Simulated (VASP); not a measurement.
Crystal: GaF.

```
Ga F
1.0
     0.00000    2.57696    2.57696
     2.57696    0.00000    2.57696
     2.57696    2.57696    0.00000
Ga F
1 1
Direct
  0.25000 0.25000 0.25000
  0.00000 0.00000 0.00000
```

The cell was built by a generator and needn't be a form met in nature.

| Quantity | Value |
| --- | --- |
| Program | VASP 6.6.1 |
| Task | relaxation of cell and atoms |
| Functional | HF |
| Potentials or basis | VASP PAW PBE potentials, release 64 (Ga_d, F) |
| Cutoff | 600 eV |
| k mesh | 5 × 5 × 5 |
| Occupations | fermi-dirac, width 0.05 eV |
| Spin | no spin polarisation |

At the start: pressure 22.1 GPa; volume 17.11 Å³/atom.

Problem. How do energy, volume and symmetry change on relaxing?

Solution. Over 4 steps the energy falls by 437.9 meV/atom and the volume is 25.82 Å³/atom (+50.9 %); space group F-43m (No. 216, to 0.05 Å).

Step by step:
```tsv
step	energy change (eV)	largest force (eV/Å)	pressure (GPa)	volume (Å³)
1	0.0000	0.0000	22.13	34.23
2	-0.8399	0.0000	2.75	47.32
3	-0.8728	0.0000	0.72	50.39
4	-0.8758	0.0000	0.03	51.63
```

Final structure:
```
CELL_PARAMETERS angstrom
0.00000 2.95548 2.95548
2.95548 0.00000 2.95548
2.95548 2.95548 0.00000
ATOMIC_POSITIONS crystal
Ga 0.25000 0.25000 0.25000
F 0.00000 0.00000 0.00000
```

Caveat: the k mesh is coarse (spacing up to 0.42 Å⁻¹), so the values aren't converged, least of all with exact exchange; the volume moved by over 15 % at a fixed basis, so the end points are rough; the PAW data sets were made with another functional, which shifts forces and pressure a little.

Run time: the HF cell relaxation behind this (2 atoms in its input) took 45 min of wall time on one MPI rank of AMD EPYC 7R13 (Zen 3). Command: `mpirun -np 1 vasp_std > vasp.out`. The host was shared with other jobs, which can slow a run.
